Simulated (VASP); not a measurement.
Elastic constants (GPa) of a crystal from LDA (Ceperley-Alder, Perdew-Zunger), VASP's LDA PAW potentials (set 64) run with VASP:

```
       xx     yy     zz    yz    xz    xy
--  -----  -----  -----  ----  ----  ----
xx  149.7    1.0    1.0   0.0   0.0   0.0
yy    1.0  149.7    1.0   0.0   0.0   0.0
zz    1.0    1.0  149.7   0.0   0.0   0.0
yz    0.0    0.0    0.0  18.0   0.0   0.0
xz    0.0    0.0    0.0   0.0  18.0   0.0
xy    0.0    0.0    0.0   0.0   0.0  18.0
```

Task: Work out the Voigt, Reuss and Hill moduli, Young's modulus and Poisson's ratio.

Result: All eigenvalues are positive (smallest 18.0 GPa), so the crystal is stable against small homogeneous strains (this doesn't test its phonons). K_V = (C11+C22+C33+2(C12+C13+C23))/9 = (449.1 + 2×3.0)/9 = 50.6 GPa; G_V = (449.1 − 3.0 + 3×54.0)/15 = 40.5 GPa. From the compliances, K_R = 50.6 GPa and G_R = 25.8 GPa. Hill: K = 50.6 GPa, G = 33.2 GPa, E = 9KG/(3K+G) = 81.7 GPa, ν = (3K−2G)/(2(3K+G)) = 0.231. K/G = 1.52, below Pugh's 1.75; universal anisotropy A^U = 2.85.

Task: With a density of 6.75 g/cm³, what are the mean sound speeds?

Result: v_l = √((K+4G/3)/ρ) = 3.75 km/s and v_t = √(G/ρ) = 2.22 km/s. The crystal is SnTe (rock salt), cubic.

The compound is SnTe in the rock salt structure, which distorts at low temperature. It was relaxed first.
